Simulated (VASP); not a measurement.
Level of theory: LDA (Ceperley-Alder, Perdew-Zunger), VASP's LDA PAW potentials (set 64) (plane waves; VASP).

VASP ran on this input.

### POSCAR
```
CsH
1.0
  3.8145920000   0.0000000000   0.0000000000
  0.0000000000   3.8145920000   0.0000000000
  0.0000000000   0.0000000000   3.8145920000
Cs H
1 1
Cart
  0.0000000000   0.0000000000   0.0000000000
  1.9072960000   1.9072960000   1.9072960000
```

File KPOINTS:
```
Automatic mesh
0
Gamma
7 7 7
0 0 0
```

### INCAR
```
# general
SYSTEM  = CsH
PREC    = Accurate
ENCUT   = 300
LREAL   = .False.
LASPH   = .True.

# electronic loop
EDIFF   = 1E-6
NELM    = 100
ALGO    = Normal
LMAXMIX = 4

# smearing
ISMEAR  = 0
SIGMA   = 0.01

# ions
ISIF    = 2

# output
LWAVE   = .False.
LCHARG  = .False.
```

POTCAR, in this order: Cs_sv H (LDA.64 set). Program: vasp_std.

The run wrote:

File OSZICAR:
```
       N       E                     dE             d eps       ncg     rms          rms(c)
DAV:   1     0.363983611121E+02    0.36398E+02   -0.33085E+03   360   0.640E+02
DAV:   2    -0.323750252722E+01   -0.39636E+02   -0.37488E+02   450   0.116E+02
DAV:   3    -0.556376800997E+01   -0.23263E+01   -0.23243E+01   392   0.325E+01
DAV:   4    -0.557963298887E+01   -0.15865E-01   -0.15864E-01   550   0.323E+00
DAV:   5    -0.557965913634E+01   -0.26147E-04   -0.26147E-04   453   0.100E-01    0.319E+00
DAV:   6    -0.502060189155E+01    0.55906E+00   -0.79652E-01   386   0.349E+00    0.130E+00
DAV:   7    -0.489803222743E+01    0.12257E+00   -0.65310E-01   401   0.299E+00    0.495E-01
DAV:   8    -0.490201216308E+01   -0.39799E-02   -0.36254E-02   393   0.904E-01    0.173E-01
DAV:   9    -0.489967457940E+01    0.23376E-02   -0.70530E-03   435   0.333E-01    0.317E-02
DAV:  10    -0.489968706593E+01   -0.12487E-04   -0.68979E-04   397   0.122E-01    0.120E-02
DAV:  11    -0.489968676839E+01    0.29755E-06   -0.12090E-05   488   0.175E-02    0.194E-03
DAV:  12    -0.489968688613E+01   -0.11775E-06   -0.36174E-07   329   0.373E-03
   1 F= -.48996869E+01 E0= -.48996869E+01  d E =-.411051E-19
```

OUTCAR:
```
------------------------ aborting loop because EDIFF is reached ----------------------------------------
  FORCE on cell =-STRESS in cart. coord.  units (eV):
  Direction    XX          YY          ZZ          XY          YZ          ZX
  --------------------------------------------------------------------------------------
  Total       -0.7743148     -0.7743148     -0.7743148     -0.0000000     -0.0000000     -0.0000000
  in kB      -22.3503262    -22.3503262    -22.3503262     -0.0000000     -0.0000000     -0.0000000
  external PRESSURE =     -22.3503262 kB  Pullay stress =       0.0000000 kB
  volume of cell :       55.51
      direct lattice vectors                 reciprocal lattice vectors
     3.814592000  0.000000000  0.000000000     0.262151234  0.000000000  0.000000000
     0.000000000  3.814592000  0.000000000     0.000000000  0.262151234  0.000000000
     0.000000000  0.000000000  3.814592000     0.000000000  0.000000000  0.262151234
 POSITION                                       TOTAL-FORCE (eV/Angst)
 -----------------------------------------------------------------------------------
      0.00000      0.00000      0.00000         0.000000      0.000000      0.000000
      1.90730      1.90730      1.90730         0.000000      0.000000      0.000000
 -----------------------------------------------------------------------------------
    total drift:                                0.000000      0.000000      0.000000
  FREE ENERGIE OF THE ION-ELECTRON SYSTEM (eV)
  ---------------------------------------------------
  free  energy   TOTEN  =        -4.8996868861 eV

  energy  without entropy=       -4.8996868861  energy(sigma->0) =       -4.89968689
```
(Selected blocks of OUTCAR.)

At this cut-off the stress carries a Pulay error, which pulls relaxed volumes low.

The structure comes from a computed database's CsH entry (Pm-3m); how it stands against other phases isn't given here. The cell was not relaxed at this level.
